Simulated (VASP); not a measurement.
A convergence study with VASP on Fe$_{3}$Ge (space group P4mm): a few settings are varied, all else stays as given below, so the limit is that of these other settings. The cell's lengths are 1 % over those of the tabulated start and one atom is moved, so it is off equilibrium.

```yaml
crystal:
  lattice:
    - [3.69711, 0.00000, 0.00000]
    - [0.00000, 3.69711, 0.00000]
    - [0.00000, 0.00000, 3.69711]
  atoms:
    - { symbol: Fe, position: [0.00000, 0.50000, 0.50000] }
    - { symbol: Fe, position: [0.50000, 0.00000, 0.50000] }
    - { symbol: Fe, position: [0.50000, 0.50000, 0.00000] }
    - { symbol: Ge, position: [0.01639, 0.00000, 0.00000] }
```

Level of theory: PBEsol GGA, VASP's PBE PAW potentials (set 64) (plane waves; VASP 6.6.1). The last row used: LREAL = Auto, 600 eV cut-off, 7×7×7 Γ-centred mesh, first-order Methfessel-Paxton smearing of 0.10 eV, potentials Fe Ge_d.

```csv
setting,E (eV/atom),pressure (GPa),largest force (eV/Å),moment (μB),plane waves
"ENCUT = 300, LREAL = .FALSE., PREC = Normal",-8.0004,-15.96,0.397,6.539,619
"ENCUT = 400, LREAL = .FALSE., PREC = Normal",-7.9953,-15.83,0.400,6.537,939
"ENCUT = 500, LREAL = .FALSE., PREC = Normal",-7.9950,-15.33,0.398,6.537,1309
"ENCUT = 600, LREAL = .FALSE., PREC = Normal",-7.9949,-15.34,0.397,6.536,1743
"ENCUT = 500, LREAL = .FALSE., PREC = Accurate",-7.9950,-15.33,0.397,6.537,1309
"ENCUT = 600, LREAL = .FALSE., PREC = Accurate",-7.9948,-15.34,0.397,6.536,1743
"ENCUT = 300, LREAL = Auto, PREC = Normal",-8.0002,-15.97,0.397,6.539,619
"ENCUT = 400, LREAL = Auto, PREC = Normal",-7.9952,(withheld),0.400,(withheld),939
"ENCUT = 500, LREAL = Auto, PREC = Normal",-7.9947,-15.32,0.398,6.537,1309
"ENCUT = 600, LREAL = Auto, PREC = Normal",-7.9954,-15.35,0.398,6.536,1743
"ENCUT = 300, LREAL = Auto, PREC = Accurate",-8.0003,-16.02,0.397,6.539,619
"ENCUT = 400, LREAL = Auto, PREC = Accurate",-7.9957,-15.79,0.397,6.537,939
"ENCUT = 500, LREAL = Auto, PREC = Accurate",-7.9952,-15.33,0.397,6.537,1309
"ENCUT = 600, LREAL = Auto, PREC = Accurate",-7.9953,(withheld),0.397,6.536,1743
```

Complete the blanks.

- ENCUT = 400, LREAL = Auto, PREC = Normal, pressure (GPa): -15.73
- ENCUT = 400, LREAL = Auto, PREC = Normal, moment (μB): 6.538
- ENCUT = 600, LREAL = Auto, PREC = Accurate, pressure (GPa): -15.38

Left out are rungs that failed or repeat a setting and relaxations that didn't move; long series are thinned to 24 rows.

The structure comes from a computed database's Fe3Ge entry (space group no. 221); how it stands against other phases isn't given here. The cell was not relaxed at this level, it is distorted from the ideal structure. The spin order is the one that the start imposed; others were not tried in this run.
